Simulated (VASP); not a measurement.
# Li2BrF (R-3m) in VASP: G0W0 quasiparticle levels with r2SCAN

Aim: the G0W0 quasiparticle levels of Li2BrF with r2SCAN.

Everything below comes from runs of VASP 6.6.1. Logs are shortened: lines on timing, memory, paths and dates and some standing lists are left out, and cuts for length are marked.

## Step 1: The cell of the first run

It takes space group R-3m (No. 166, trigonal). Conventional cell: a = 3.471 Å, b = 3.471 Å, c = 16.405 Å, α = 90.00°, β = 90.00°, γ = 120.00°. Within 3.0 Å of F (site symmetry -3m) lie 6 Li at 2.28 Å. Within 3.5 Å of Br (site symmetry -3m) lie 6 Li at 2.59 Å and 6 F at 3.39 Å and 6 Br at 3.47 Å. Within 3.0 Å of Li (site symmetry 3m) lie 3 F at 2.28 Å and 3 Br at 2.59 Å and 3 Li at 2.96 Å.

## Step 2: G0W0 quasiparticle levels, r2SCAN

Contents of POSCAR:

```
Li2BrF
1.0
    1.7353772094      1.0019204990      5.4684601465
   -1.7353772094      1.0019204990      5.4684601465
    0.0000000000     -2.0038409980      5.4684601465
F Br Li
1 1 2
Direct
    1.0000000000      0.0000000000      0.0000000000
    0.5000000000      0.5000000000      0.5000000000
    0.2670198432      0.2670198432      0.2670198432
    0.7329801568      0.7329801568      0.7329801568
```

Contents of INCAR.step1:

```
SYSTEM = Li2BrF
ALGO = Normal ; EDIFF = 1E-8
ENCUT = 500 ; ISMEAR = 0
LASPH = .TRUE. ; LCHARG = .FALSE.
LMIXTAU = .TRUE. ; LREAL = .FALSE.
LWAVE = .TRUE. ; METAGGA = R2SCAN
NELM = 80 ; PREC = Accurate
SIGMA = 0.01
```

Contents of INCAR.step2:

```
SYSTEM = Li2BrF
ALGO = Exact ; EDIFF = 1E-8
ENCUT = 500 ; ISMEAR = 0
ISTART = 1 ; LASPH = .TRUE.
LCHARG = .FALSE. ; LMIXTAU = .TRUE.
LOPTICS = .TRUE. ; LREAL = .FALSE.
LWAVE = .TRUE. ; METAGGA = R2SCAN
NBANDS = 222 ; NELM = 1
PREC = Accurate ; SIGMA = 0.01
```

Contents of INCAR.step3:

```
SYSTEM = Li2BrF
ALGO = EVGW0 ; EDIFF = 1E-8
ENCUT = 500 ; ENCUTGW = 140.0
ISMEAR = 0 ; ISTART = 1
LASPH = .TRUE. ; LCHARG = .FALSE.
LMIXTAU = .TRUE. ; LREAL = .FALSE.
LWAVE = .FALSE. ; METAGGA = R2SCAN
NBANDS = 222 ; NBANDSGW = 16
NELMGW = 1 ; NOMEGA = 96
OMEGAMAX = 30 ; PREC = Accurate
PRECFOCK = Fast ; SIGMA = 0.01
```

Contents of KPOINTS:

```
k-points
0
G
  4 4 4
  0 0 0
```

Potentials or basis: VASP PAW PBE potentials, release 64 (F_GW, Br_GW, Li_GW).

On the command line:

```
cat potpaw_PBE.64/F_GW/POTCAR potpaw_PBE.64/Br_GW/POTCAR potpaw_PBE.64/Li_GW/POTCAR > POTCAR
cp INCAR.step1 INCAR
mpirun -np 1 vasp_std > vasp.out
cp INCAR.step2 INCAR
mpirun -np 1 vasp_std > vasp.out
cp INCAR.step3 INCAR
mpirun -np 1 vasp_std > vasp.out
```

OUTCAR:

```text
SYSTEM = Li2BrF
   EDIFF = 1E-8
   ENCUT = 500
   ENCUTGW = 140.0
   ISMEAR = 0
   ISTART = 1
   LASPH = .TRUE.
   LREAL = .FALSE.
   METAGGA = R2SCAN
   NELMGW = 1
   PREC = Accurate
   PRECFOCK = Fast

 ion  position               nearest neighbor table
   1  0.000  0.000  0.000-   4 2.28   4 2.28   3 2.28   3 2.28   4 2.28   3 2.28
   2  0.500  0.500  0.500-   3 2.59   3 2.59   4 2.59   4 2.59   3 2.59   4 2.59
   3  0.267  0.267  0.267-   1 2.28   1 2.28   1 2.28   2 2.59   2 2.59   2 2.59   4 2.96   4 2.96
                             4 2.96
   4  0.733  0.733  0.733-   1 2.28   1 2.28   1 2.28   2 2.59   2 2.59   2 2.59   3 2.96   3 2.96
                             3 2.96

  LATTYP: Found a trigonal (rhomboedric) cell.
 ALAT       =     5.8240394160
 COS(alpha) =     0.8224301762

  Lattice vectors:

 A1 = (   1.7353772094,   1.0019204990,   5.4684601465)
 A2 = (  -1.7353772094,   1.0019204990,   5.4684601465)
 A3 = (   0.0000000000,  -2.0038409980,   5.4684601465)

Analysis of symmetry for initial positions (statically):
=====================================================================
 Subroutine PRICEL returns:
 Original cell was already a primitive cell.

 Routine SETGRP: Setting up the symmetry group for a
 trigonal (rhombohedral) supercell.

 Subroutine GETGRP returns: Found 12 space group operations
 (whereof 12 operations were pure point group operations)
 out of a pool of 12 trial point group operations.

The static configuration has the point symmetry D_3d.

Analysis of symmetry for dynamics (positions and initial velocities):
=====================================================================
 Subroutine PRICEL returns:
 Original cell was already a primitive cell.

 Routine SETGRP: Setting up the symmetry group for a
 trigonal (rhombohedral) supercell.

 Subroutine GETGRP returns: Found 12 space group operations
 (whereof 12 operations were pure point group operations)
 out of a pool of 12 trial point group operations.

The dynamic configuration has the point symmetry D_3d.

 Subroutine INISYM returns: Found 12 space group operations
 (whereof 12 operations are pure point group operations),
 and found     1 'primitive' translations

----------------------------------------------------------------------------------------

                                     Primitive cell

  volume of cell :      57.0484

  direct lattice vectors                    reciprocal lattice vectors
     1.735377209  1.001920499  5.468460147     0.288121797  0.166347197  0.060955612
    -1.735377209  1.001920499  5.468460147    -0.288121797  0.166347197  0.060955612
     0.000000000 -2.003840998  5.468460147     0.000000000 -0.332694394  0.060955612

  length of vectors
     5.824039416  5.824039416  5.824039416     0.338232385  0.338232385  0.338232385

  position of ions in fractional coordinates (direct lattice)
     0.000000000  0.000000000  0.000000000
     0.500000000  0.500000000  0.500000000
     0.267019843  0.267019843  0.267019843
     0.732980157  0.732980157  0.732980157

  ion indices of the primitive-cell ions
   primitive index   ion index
                 1           1
                 2           2
                 3           3
                 4           4

----------------------------------------------------------------------------------------

 KPOINTS: k-points

Automatic generation of k-mesh.
 Grid dimensions read from file:
 generate k-points for:    4    4    4

 Generating k-lattice:

  Cartesian coordinates                     Fractional coordinates (reciprocal lattice)
     0.072030449  0.041586799  0.015238903     0.250000000  0.000000000 -0.000000000
    -0.072030449  0.041586799  0.015238903     0.000000000  0.250000000 -0.000000000
     0.000000000 -0.083173599  0.015238903    -0.000000000 -0.000000000  0.250000000

  Length of vectors
     0.084558096  0.084558096  0.084558096

  Shift w.r.t. Gamma in fractional coordinates (k-lattice)
     0.000000000  0.000000000  0.000000000

 Subroutine IBZKPT returns following result:
 ===========================================

 Found     13 irreducible k-points:

 Following reciprocal coordinates:
            Coordinates               Weight
  0.000000  0.000000  0.000000      1.000000
  0.250000  0.000000  0.000000      6.000000
  0.500000  0.000000  0.000000      3.000000
  0.250000  0.250000  0.000000      6.000000
  0.500000  0.250000  0.000000     12.000000
 -0.250000  0.250000  0.000000      6.000000
  0.500000  0.500000  0.000000      3.000000
  0.250000  0.250000  0.250000      2.000000
  0.500000  0.250000  0.250000      6.000000
 -0.250000  0.250000  0.250000      6.000000
  0.500000  0.500000  0.250000      6.000000
 -0.250000  0.500000  0.250000      6.000000
  0.500000  0.500000  0.500000      1.000000
   k-points           NKPTS =     13   k-points in BZ     NKDIM =     64   number of bands    NBANDS=    222
   number of dos      NEDOS =    301   number of ions     NIONS =      4
   total plane-waves  NPLWV =  74088
   dimension x,y,z NGX =    42 NGY =   42 NGZ =   42
   dimension x,y,z NGXF=    84 NGYF=   84 NGZF=   84
   ions per type =               1   1   2
   NGX,Y,Z   is equivalent  to a cutoff of  11.99, 11.99, 11.99 a.u.
   NGXF,Y,Z  is equivalent  to a cutoff of  23.98, 23.98, 23.98 a.u.
 SYSTEM =  Li2BrF
   PREC   = accura    normal or accurate (medium, high low for compatibility)
   ISTART =      1    job   : 0-new  1-cont  2-samecut
   ICHARG =      0    charge: 1-file 2-atom 10-const
   ISPIN  =      1    spin polarized calculation?
   LNONCOLLINEAR =      F non collinear calculations
   LSORBIT =      F    spin-orbit coupling
   LASPH  =      T    aspherical Exc in radial PAW
   ENCUT  =  500.0 eV  36.75 Ry    6.06 a.u.  10.62 10.62 10.62*2*pi/ulx,y,z
   NELM   =     60;   NELMIN=  2; NELMDL=  0     # of ELM steps
   EDIFF  = 0.1E-07   stopping-criterion for ELM
   LREAL  =      F    real-space projection
   EDIFFG = 0.1E-06   stopping-criterion for IOM
   NSW    =      0    number of steps for IOM
   IBRION =     -1    ionic relax: 0-MD 1-quasi-New 2-CG
   NFREE  =      0    steps in history (QN), initial steepest desc. (CG)
   ISIF   =      0    stress and relaxation
   ISYM   =      3    0-nonsym 1-usesym 2-fastsym
   POTIM  = 0.5000    time-step for ionic-motion
   TEBEG  =    0.0;   TEEND  =   0.0 temperature during run
   PSTRESS=    0.0 pullay stress
   NELECT =      16.0000    total number of electrons
   NUPDOWN=      -1.0000    fix difference up-down
   EMIN   =  10.00;   EMAX   =-10.00  energy-range for DOS
   EFERMI =   0.00;   METHOD = LEGACY
   ISMEAR =     0;   SIGMA  =   0.01  broadening in eV -4-tet -1-fermi 0-gaus
   EFERMI_NEDOS =   21; number of points for ismear=-14 and -15
   IALGO  =     38    algorithm
   IMIX   =      4    mixing-type and parameters
     AMIX     =   0.40;   BMIX     =  1.00
     AMIX_MAG =   1.60;   BMIX_MAG =  1.00
  volume/ion in A,a.u.               =      14.26        96.25
  Fermi-wavevector in a.u.,A,eV,Ry     =   1.071602  2.025035 15.624001  1.148332
  Thomas-Fermi vector in A             =   2.207348
   LORBIT       =      0    0 simple, 1 ext, 2 COOP (PROOUT), +10 PAW based schemes
   METAGGA = R2SCAN    functional components
   LHFCALC =     T    Hartree Fock is set to
   PRECFOCK=fast      Normal, Fast or Accurate (Low or Medium for compatibility)
   ENCUT4O =  -1.0   cutoff for four orbital integrals eV
   NKREDX  =     1    reduce k-point grid by
   NKREDY  =     1    reduce k-point grid by
   NKREDZ  =     1    reduce k-point grid by
   AEXX    =    1.0000 exact exchange contribution
   HFSCREEN=    0.0000 screening length (either q_TF or 0.3 A-1)
   HFSCREENC=   0.0000 screening length for correlation (either q_TF or 0.3 A-1)
   ENCUTFOCK=  -1.0 apply spherical cutoff to Coloumb kernel
   IVDW    =     0    specifies the selected vdW correction
   LEPSILON=     F    determine dielectric tensor
   LRPA    =     F    only Hartree local field effects (RPA)
   LRPAFORCE           =     F    calculate RPA forces
   ENCUTGW             = 140.0    cutoff for response function in eV
   ENCUTGWSOFT         = 112.0    soft cutoff for Coulomb kernel in GW response function in eV
   ENCUTLF             =  -1.0    cutoff for local field effects
   NELMGW              =     1    number of iterations in solving QP/BSE equation
   NELMHF              =     1    number of iterations in the inner HF iteration
   NKREDLFX            =     1    NKREDLFY  =   1   NKREDLFZ  =   1
 non-spin polarized calculation
 Gauss-broadening in eV      SIGMA  =   0.01
  energy-cutoff  :      500.00
  volume of cell :       57.05
 maximum number of plane-waves:      1466
  NGX = 24; NGY = 24; NGZ = 24
   NGX = 21   NGY = 21   NGZ = 21
 maximum number of plane-waves:       222

 QP shifts <psi_nk| G(iteration)W_0 |psi_nk>: iteration 1
 for sc-GW calculations column KS-energies equals QP-energies in previous step
 and V_xc(KS)=  KS-energies - (<T + V_ion + V_H > + <T+V_H+V_ion>^1  + <V_x>^1)

 k-point   1 :       0.0000    0.0000    0.0000
  band No.  KS-energies  QP-energies   sigma(KS)   V_xc(KS)     V^pw_x(r,r')   Z            occupation Imag(sigma)

      1     -23.5907     -26.4521     -28.3020     -24.8493     -37.0120       0.8287       2.0000       1.0648
      2     -15.0080     -15.9558     -15.9208     -14.6662     -22.2330       0.7555       2.0000       1.5608
      3      -4.7757      -6.6328     -19.5444     -17.1540     -23.5491       0.7769       2.0000       0.0931
      4      -3.8135      -5.4062     -24.4770     -22.4164     -29.3933       0.7729       2.0000       0.0816
      5      -3.8135      -5.4062     -24.4770     -22.4164     -29.3933       0.7729       2.0000       0.0816
      6      -2.1198      -3.5943     -19.1741     -17.3412     -22.0713       0.8045       2.0000       0.0533
[... 8 lines left out ...]
     15      13.1293      14.0146      -9.1040     -10.2099      -4.9263       0.8005       0.0000      -0.1511
     16      13.6143      14.5473      -7.0400      -8.1606      -3.1643       0.8326       0.0000      -0.1253

 k-point   2 :       0.2500    0.0000    0.0000
  band No.  KS-energies  QP-energies   sigma(KS)   V_xc(KS)     V^pw_x(r,r')   Z            occupation Imag(sigma)

      1     -23.5550     -26.4134     -28.3753     -24.9227     -37.0786       0.8279       2.0000       1.0612
      2     -14.6284     -15.5099     -15.9605     -14.8439     -22.2790       0.7894       2.0000       1.5091
      3      -4.4440      -6.2378     -20.8977     -18.5866     -25.2071       0.7762       2.0000       0.0902
      4      -4.3179      -6.0359     -23.0283     -20.8053     -27.7499       0.7728       2.0000       0.0859
      5      -3.9360      -5.5614     -24.2098     -22.1102     -29.1000       0.7741       2.0000       0.0826
      6      -2.3974      -4.0633     -14.7685     -12.7237     -16.5572       0.8147       2.0000       0.0489
[... 8 lines left out ...]
     15      13.0989      13.9602      -7.2536      -8.2924      -3.3290       0.8291       0.0000      -0.1028
     16      13.8666      14.6620      -6.9747      -7.9481      -2.9133       0.8172       0.0000      -0.1350

 k-point   3 :       0.5000    0.0000    0.0000
  band No.  KS-energies  QP-energies   sigma(KS)   V_xc(KS)     V^pw_x(r,r')   Z            occupation Imag(sigma)

      1     -23.5197     -26.4095     -28.4507     -24.9987     -37.1476       0.8372       2.0000       1.0598
      2     -14.1857     -14.9863     -16.1290     -15.0967     -22.3715       0.7755       2.0000       1.3849
      3      -4.7504      -6.5550     -22.4121     -20.0721     -27.1076       0.7712       2.0000       0.0909
      4      -4.1429      -5.9582     -14.1962     -11.9327     -16.3683       0.8020       2.0000       0.0738
      5      -4.0562      -5.7058     -23.9704     -21.8361     -28.8408       0.7729       2.0000       0.0837
      6      -3.9410      -5.6287     -23.7463     -21.5519     -28.8040       0.7691       2.0000       0.0908
[... 174 lines left out ...]
      1     -23.5187     -26.4365     -28.4502     -24.9991     -37.1480       0.8455       2.0000       1.0615
      2     -14.1885     -14.9587     -16.0995     -15.0918     -22.3671       0.7644       2.0000       1.3824
      3      -4.8074      -6.6287     -21.5323     -19.1785     -25.9824       0.7738       2.0000       0.0901
      4      -4.4068      -6.1883     -20.3722     -18.0799     -24.4759       0.7771       2.0000       0.0885
      5      -4.2027      -5.9036     -23.0332     -20.8309     -27.7754       0.7723       2.0000       0.0869
      6      -2.9679      -4.5948     -18.5537     -16.5111     -21.6517       0.7965       2.0000       0.0657
[... 8 lines left out ...]
     15      12.9119      13.8133      -7.0618      -8.1536      -3.2776       0.8257       0.0000      -0.1138
     16      13.4041      14.2231      -6.8265      -7.8273      -2.8886       0.8183       0.0000      -0.1365

 k-point  13 :       0.5000    0.5000    0.5000
  band No.  KS-energies  QP-energies   sigma(KS)   V_xc(KS)     V^pw_x(r,r')   Z            occupation Imag(sigma)

      1     -23.5871     -26.4475     -28.3089     -24.8558     -37.0187       0.8284       2.0000       1.0616
      2     -15.0303     -15.9805     -15.8849     -14.6246     -22.2020       0.7540       2.0000       1.5612
      3      -3.9356      -5.6300     -23.7694     -21.5668     -28.8230       0.7693       2.0000       0.0910
      4      -3.8099      -5.4057     -24.4849     -22.4239     -29.4038       0.7743       2.0000       0.0816
      5      -3.8099      -5.4057     -24.4849     -22.4239     -29.4038       0.7743       2.0000       0.0816
      6      -3.2982      -5.0238     -14.1993     -12.0837     -15.9602       0.8157       2.0000       0.0523
[... 8 lines left out ...]
     15      12.4615      13.2407      -5.2882      -6.2190      -1.5479       0.8371       0.0000      -0.1019
     16      13.2635      13.9254      -7.3820      -8.1976      -3.1314       0.8115       0.0000      -0.1296
```

Wall time 13 min (1 thread of Intel Xeon 6975P-C (Granite Rapids), shared host); peak memory 0.88 GiB.

Results:

```
Quasiparticle gap                                   : 6.30 eV
Least direct quasiparticle gap                      : 6.30 eV
Band gap of the starting levels on the mesh         : 4.07 eV
Least direct gap of the starting levels on the mesh : 4.07 eV
```

Caveat: the k points lie up to 0.53 Å⁻¹ apart; bands, screening cutoff and mesh are small and nothing is extrapolated, so the quasiparticle values aren't converged.
